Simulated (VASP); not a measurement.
# ZrSeS in VASP: a series of runs

The runs below take ZrSeS through single point, with PBE+D3(BJ).

Program: VASP 6.6.1. These are calculated values, not measurements. Logs are shortened: lines on timing, memory, paths and dates and some standing lists are left out, and cuts for length are marked.

## 1. The structure

The cell holds a slab with vacuum, 6 atoms: a = 3.702 Å, b = 3.702 Å, c = 23.596 Å, α = 90.00°, β = 90.00°, γ = 120.00°.

The cell was built by a generator and needn't be a form met in nature.

## 2. Single point, PBE+D3(BJ) (upper layer slid by (2/6, 4/6) of the cell)

INCAR

```
SYSTEM = ZrSeS
ALGO     = Fast           ! electronic algorithm
DIPOL    = 0.5 0.5 0.400
EDIFF    = 1E-6           ! SCF threshold, eV
ENCUT    = 520            ! plane-wave cutoff, eV
GGA      = PE             ! functional
IDIPOL   = 3            
ISIF     = 2              ! what is computed and relaxed
ISMEAR   = 0              ! smearing method
IVDW     = 12             ! dispersion correction
LASPH    = .TRUE.         ! aspherical terms in the spheres
LCHARG   = .FALSE.        ! write CHGCAR
LDIPOL   = .TRUE.       
LREAL    = .FALSE.        ! projectors in reciprocal space
LWAVE    = .FALSE.        ! write WAVECAR
NBANDS   = 33             ! bands
NELM     = 100            ! most SCF steps
PREC     = Accurate       ! precision mode
SIGMA    = 0.05           ! smearing width, eV
```

KPOINTS

```
k-points
0
G
  9 9 1
  0 0 0
```

POSCAR

```
ZrSeS
1.0
    3.7015346297      0.0000000000      0.0000000000
   -1.8507673148      3.2056230224      0.0000000000
    0.0000000000      0.0000000000     23.5961113488
Zr S Se
2 2 2
Direct
    0.0000000000      0.0000000000      0.2605226801
    0.3333333333      0.6666666667      0.5398681584
    0.3333333333      0.6666666667      0.3198855762
    0.6666666667      1.3333333333      0.4805052624
    0.6666666667      0.3333333333      0.1907093899
    1.0000000000      1.0000000000      0.6096814486
```

Potentials or basis: VASP PAW PBE potentials, release 64 (Zr_sv, S, Se).

Launch:

```console
$ cat potpaw_PBE.64/Zr_sv/POTCAR potpaw_PBE.64/S/POTCAR potpaw_PBE.64/Se/POTCAR > POTCAR
$ mpirun -np 1 vasp_std > vasp.out
```

OUTCAR:

```text
SYSTEM = ZrSeS
   EDIFF = 1E-6
   ENCUT = 520
   GGA = PE
   ISIF = 2
   ISMEAR = 0
   IVDW = 12
   LASPH = .TRUE.
   LREAL = .FALSE.
   NELM = 100
   PREC = Accurate
 IVDW          = 12

 ion  position               nearest neighbor table
   1  0.000  0.000  0.261-   3 2.56   3 2.56   3 2.56   5 2.70   5 2.70   5 2.70
   2  0.333  0.667  0.540-   4 2.56   4 2.56   4 2.56   6 2.70   6 2.70   6 2.70
   3  0.333  0.667  0.320-   1 2.56   1 2.56   1 2.56
   4  0.667  0.333  0.481-   2 2.56   2 2.56   2 2.56
   5  0.667  0.333  0.191-   1 2.70   1 2.70   1 2.70
   6  0.000  0.000  0.610-   2 2.70   2 2.70   2 2.70

  LATTYP: Found a hexagonal cell.
 ALAT       =     3.7015346297
 C/A-ratio  =     6.3746833974

  Lattice vectors:

 A1 = (   3.7015346297,   0.0000000000,   0.0000000000)
 A2 = (  -1.8507673148,   3.2056230224,   0.0000000000)
 A3 = (   0.0000000000,   0.0000000000,  23.5961113488)

Analysis of symmetry for initial positions (statically):
=====================================================================
 Subroutine PRICEL returns:
 Original cell was already a primitive cell.

 Routine SETGRP: Setting up the symmetry group for a
 hexagonal supercell.

 Subroutine GETGRP returns: Found  6 space group operations
 (whereof  6 operations were pure point group operations)
 out of a pool of 24 trial point group operations.

The static configuration has the point symmetry C_3v.

Analysis of symmetry for dynamics (positions and initial velocities):
=====================================================================
 Subroutine PRICEL returns:
 Original cell was already a primitive cell.

 Routine SETGRP: Setting up the symmetry group for a
 hexagonal supercell.

 Subroutine GETGRP returns: Found  6 space group operations
 (whereof  6 operations were pure point group operations)
 out of a pool of 24 trial point group operations.

The dynamic configuration has the point symmetry C_3v.

 Subroutine INISYM returns: Found  6 space group operations
 (whereof  6 operations are pure point group operations),
 and found     1 'primitive' translations

----------------------------------------------------------------------------------------

                                     Primitive cell

  volume of cell :     279.9850

  direct lattice vectors                    reciprocal lattice vectors
     3.701534630  0.000000000  0.000000000     0.270158218  0.155975920  0.000000000
    -1.850767315  3.205623022  0.000000000     0.000000000  0.311951840  0.000000000
     0.000000000  0.000000000 23.596111349     0.000000000  0.000000000  0.042379864

  length of vectors
     3.701534630  3.701534630 23.596111349     0.311951840  0.311951840  0.042379864

  position of ions in fractional coordinates (direct lattice)
     0.000000000  0.000000000  0.260522680
     0.333333333  0.666666667  0.539868158
     0.333333333  0.666666667  0.319885576
     0.666666667  0.333333333  0.480505262
     0.666666667  0.333333333  0.190709390
     0.000000000  0.000000000  0.609681449

  ion indices of the primitive-cell ions
   primitive index   ion index
                 1           1
                 2           2
                 3           3
                 4           4
                 5           5
                 6           6

----------------------------------------------------------------------------------------

 KPOINTS: k-points

Automatic generation of k-mesh.
 Grid dimensions read from file:
 generate k-points for:    9    9    1

 Generating k-lattice:

  Cartesian coordinates                     Fractional coordinates (reciprocal lattice)
     0.030017580  0.017330658  0.000000000     0.111111111  0.000000000  0.000000000
     0.000000000  0.034661316  0.000000000     0.000000000  0.111111111  0.000000000
     0.000000000  0.000000000  0.042379864     0.000000000  0.000000000  1.000000000

  Length of vectors
     0.034661316  0.034661316  0.042379864

  Shift w.r.t. Gamma in fractional coordinates (k-lattice)
     0.000000000  0.000000000  0.000000000

 Subroutine IBZKPT returns following result:
 ===========================================

 Found     12 irreducible k-points:

 Following reciprocal coordinates:
            Coordinates               Weight
  0.000000  0.000000  0.000000      1.000000
  0.111111  0.000000  0.000000      6.000000
  0.222222  0.000000  0.000000      6.000000
  0.333333  0.000000  0.000000      6.000000
  0.444444  0.000000  0.000000      6.000000
  0.111111  0.111111  0.000000      6.000000
  0.222222  0.111111  0.000000     12.000000
  0.333333  0.111111  0.000000     12.000000
  0.444444  0.111111  0.000000      6.000000
  0.222222  0.222222  0.000000      6.000000
  0.333333  0.222222  0.000000     12.000000
  0.333333  0.333333  0.000000      2.000000
   k-points           NKPTS =     12   k-points in BZ     NKDIM =     12   number of bands    NBANDS=     33
   number of dos      NEDOS =    301   number of ions     NIONS =      6
   total plane-waves  NPLWV = 141120
   dimension x,y,z NGX =    28 NGY =   28 NGZ =  180
   dimension x,y,z NGXF=    56 NGYF=   56 NGZF=  360
   ions per type =               2   2   2
   NGX,Y,Z   is equivalent  to a cutoff of  12.58, 12.58, 12.68 a.u.
   NGXF,Y,Z  is equivalent  to a cutoff of  25.15, 25.15, 25.36 a.u.
 SYSTEM =  ZrSeS
   PREC   = accura    normal or accurate (medium, high low for compatibility)
   ISTART =      0    job   : 0-new  1-cont  2-samecut
   ICHARG =      2    charge: 1-file 2-atom 10-const
   ISPIN  =      1    spin polarized calculation?
   LNONCOLLINEAR =      F non collinear calculations
   LSORBIT =      F    spin-orbit coupling
   LASPH  =      T    aspherical Exc in radial PAW
   ENCUT  =  520.0 eV  38.22 Ry    6.18 a.u.   6.88  6.88 43.87*2*pi/ulx,y,z
   NELM   =    100;   NELMIN=  2; NELMDL= -5     # of ELM steps
   EDIFF  = 0.1E-05   stopping-criterion for ELM
[... 8 lines left out ...]
   TEBEG  =    0.0;   TEEND  =   0.0 temperature during run
   PSTRESS=    0.0 pullay stress
   NELECT =      48.0000    total number of electrons
   NUPDOWN=      -1.0000    fix difference up-down
   EMIN   =  10.00;   EMAX   =-10.00  energy-range for DOS
   EFERMI =   0.00;   METHOD = LEGACY
   ISMEAR =     0;   SIGMA  =   0.05  broadening in eV -4-tet -1-fermi 0-gaus
   EFERMI_NEDOS =   21; number of points for ismear=-14 and -15
   IALGO  =     68    algorithm
   IMIX   =      4    mixing-type and parameters
     AMIX     =   0.40;   BMIX     =  1.00
     AMIX_MAG =   1.60;   BMIX_MAG =  1.00
  volume/ion in A,a.u.               =      46.66       314.91
  Fermi-wavevector in a.u.,A,eV,Ry     =   0.909446  1.718604 11.253275  0.827092
  Thomas-Fermi vector in A             =   2.033492
   LORBIT       =      0    0 simple, 1 ext, 2 COOP (PROOUT), +10 PAW based schemes
   GGA     = PE    functional components
   LHFCALC =     F    Hartree Fock is set to
   AEXX    =    0.0000 exact exchange contribution
   IVDW    =    12    specifies the selected vdW correction
   LEPSILON=     F    determine dielectric tensor
   LRPA    =     F    only Hartree local field effects (RPA)
 non-spin polarized calculation
 RMM-DIIS sequential band-by-band and
 Gauss-broadening in eV      SIGMA  =   0.05
  energy-cutoff  :      520.00
  volume of cell :      279.98
 maximum number of plane-waves:      7570
 NGX is ok and might be reduce to    28
   NGX = 13   NGY = 13   NGZ = 87

 number of electron      48.0000001 magnetization

 dipolmoment           0.000000      0.000000     -0.000671 electrons x Angstroem

 Free energy of the ion-electron system (eV)
  ---------------------------------------------------
  ext. energy  EPLUGINS =         0.00000000
  ---------------------------------------------------
  free energy    TOTEN  =       -41.02654190 eV

  energy without entropy =      -41.02654190  energy(sigma->0) =      -41.02654190

 E-fermi :  -0.0632     XC(G=0):  -5.4392

 val. band max:       -0.4416026553   @ k =   0.0000   0.0000   0.0000
 cond. band min:       0.1834178333   @ k =   0.4444   0.0000   0.0000
 fundamental gap:      0.6250204886
 Fermi energy:        -0.0631934867

 k-point     1 :       0.0000    0.0000    0.0000
  band No.  band energies     occupation
      1     -49.7451      2.00000
      2     -49.7351      2.00000
      3     -27.8017      2.00000
      4     -27.7918      2.00000
      5     -27.6686      2.00000
      6     -27.6686      2.00000
[... 25 lines left out ...]
     32       4.5873      0.00000
     33       5.0197      0.00000

 k-point     2 :       0.1111    0.0000    0.0000
  band No.  band energies     occupation
      1     -49.7431      2.00000
      2     -49.7331      2.00000
      3     -27.7954      2.00000
      4     -27.7856      2.00000
      5     -27.6968      2.00000
      6     -27.6869      2.00000
[... 25 lines left out ...]
     32       3.7419      0.00000
     33       4.2613      0.00000

 k-point     3 :       0.2222    0.0000    0.0000
  band No.  band energies     occupation
      1     -49.7381      2.00000
      2     -49.7282      2.00000
      3     -27.7813      2.00000
      4     -27.7715      2.00000
      5     -27.7655      2.00000
      6     -27.7556      2.00000
[... 25 lines left out ...]
     32       3.6789      0.00000
     33       4.1945      0.00000

 k-point     4 :       0.3333    0.0000    0.0000
  band No.  band energies     occupation
      1     -49.7325      2.00000
      2     -49.7225      2.00000
      3     -27.8468      2.00000
      4     -27.8369      2.00000
      5     -27.7605      2.00000
      6     -27.7506      2.00000
[... 241 lines left out ...]
     32       3.6931      0.00000
     33       4.7265      0.00000

 k-point    11 :       0.3333    0.2222    0.0000
  band No.  band energies     occupation
      1     -49.7272      2.00000
      2     -49.7172      2.00000
      3     -27.8667      2.00000
      4     -27.8568      2.00000
      5     -27.7775      2.00000
      6     -27.7676      2.00000
[... 25 lines left out ...]
     32       3.9309      0.00000
     33       4.8656      0.00000

 k-point    12 :       0.3333    0.3333    0.0000
  band No.  band energies     occupation
      1     -49.7262      2.00000
      2     -49.7162      2.00000
      3     -27.8355      2.00000
      4     -27.8256      2.00000
      5     -27.8253      2.00000
      6     -27.8154      2.00000
[... 25 lines left out ...]
     32       4.2678      0.00000
     33       4.4329      0.00000

------------------------ aborting loop because EDIFF is reached ----------------------------------------

 vacuum level on the upper side and lower side of the slab       (xc-potential included)        -0.154        -0.146

 Edisp (eV)   -1.73392

 E8    (eV) :    -0.7816

  FORCE on cell =-STRESS in cart. coord.  units (eV):
  Direction    XX          YY          ZZ          XY          YZ          ZX
  --------------------------------------------------------------------------------------
  -------------------------------------------------------------------------------------
  Total      -0.15039    -0.15039    -0.58616    -0.00000     0.00000     0.00000
  in kB      -0.86057    -0.86057    -3.35425    -0.00000     0.00000     0.00000
  external pressure =       -1.69 kB  Pullay stress =        0.00 kB

 VOLUME and BASIS-vectors are now :
 -----------------------------------------------------------------------------
  energy-cutoff  :      520.00
  volume of cell :      279.98
      direct lattice vectors                 reciprocal lattice vectors
     3.701534630  0.000000000  0.000000000     0.270158218  0.155975920  0.000000000
    -1.850767315  3.205623022  0.000000000     0.000000000  0.311951840  0.000000000
     0.000000000  0.000000000 23.596111349     0.000000000  0.000000000  0.042379864

 POSITION                                       TOTAL-FORCE (eV/Angst)
 -----------------------------------------------------------------------------------
      0.00000      0.00000      6.14732         0.000000     -0.000000      0.050747
     -0.00000      2.13708     12.73879         0.000000     -0.000000     -0.050773
     -0.00000      2.13708      7.54806        -0.000000     -0.000000      0.076179
      1.85077      1.06854     11.33806        -0.000000      0.000000     -0.075627
      1.85077      1.06854      4.50000        -0.000000     -0.000000     -0.010057
      0.00000      0.00000     14.38611        -0.000000     -0.000000      0.009531
 -----------------------------------------------------------------------------------
    total drift:                                0.000000     -0.000000     -0.000172

  FREE ENERGIE OF THE ION-ELECTRON SYSTEM (eV)
  ---------------------------------------------------
  free  energy   TOTEN  =       -42.7604604350 eV

  energy  without entropy=      -42.7604604350  energy(sigma->0) =      -42.76046044

 vacuum level on the upper side and lower side of the slab         5.231         5.241
```

Run time: 3.6 min. Hardware: 1 thread of Intel Xeon Platinum 8488C (Sapphire Rapids), shared host; peak memory 0.42 GiB.

What came out:

- Free energy: -42.7605 eV
- Largest force: 0.076 eV/Å
- Band gap on the k mesh: 0.62 eV, indirect (least direct gap 1.23 eV)
- Dispersion energy per atom: -0.289 eV

Forces on the atoms (eV/Å):
```
Zr   0.000  0.000  0.051
Zr   0.000  0.000 -0.051
S    0.000  0.000  0.076
S    0.000  0.000 -0.076
Se   0.000  0.000 -0.010
Se   0.000  0.000  0.010
```

## 3. Single point, PBE+D3(BJ)

INCAR

```
ALGO = Fast
DIPOL = 0.5 0.5 0.400
EDIFF = 1E-7
ENCUT = 520
GGA = PE
IDIPOL = 3
ISIF = 2
ISMEAR = 0
IVDW = 12
LASPH = T
LCHARG = F
LDIPOL = T
LREAL = F
LWAVE = F
NBANDS = 33
NELM = 100
PREC = Accurate
SIGMA = 0.05
```

KPOINTS

```
k-points
0
Gamma
  9 9 1
```

POSCAR is that of step 2.

Potentials or basis: VASP PAW PBE potentials, release 64 (Zr_sv, S, Se).

Launch:

```console
$ cat potpaw_PBE.64/Zr_sv/POTCAR potpaw_PBE.64/S/POTCAR potpaw_PBE.64/Se/POTCAR > POTCAR
$ mpirun -np 1 vasp_std > vasp.out
```

Wall time 3.6 min (1 thread of Intel Xeon Platinum 8488C (Sapphire Rapids), shared host); peak memory 0.4 GiB.

The run converged. Its results:

* Free energy: -42.7605 eV
* Largest force: 0.076 eV/Å
* Band gap on the k mesh: 0.62 eV, indirect (least direct gap 1.23 eV)
* Dispersion energy per atom: -0.289 eV

Forces in eV/Å, atoms in the order of the input:
```
Zr   0.000  0.000  0.051
Zr   0.000  0.000 -0.051
S    0.000  0.000  0.076
S    0.000  0.000 -0.076
Se   0.000  0.000 -0.010
Se   0.000  0.000  0.010
```

Levels at points of the mesh, in eV from the valence-band top:
| k point | band 20 | band 21 | band 22 | band 23 | band 24 | band 25 | band 26 | band 27 | band 28 | band 29 |
| --- | --- | --- | --- | --- | --- | --- | --- | --- | --- | --- |
| (0.00, 0.00, 0.00) | -1.06 | -0.01 | -0.01 | 0.00 | 0.00 | 1.23 | 1.23 | 1.24 | 1.24 | 1.90 |

Expect the measured gap to be larger: semilocal functionals such as PBE lack the derivative discontinuity.
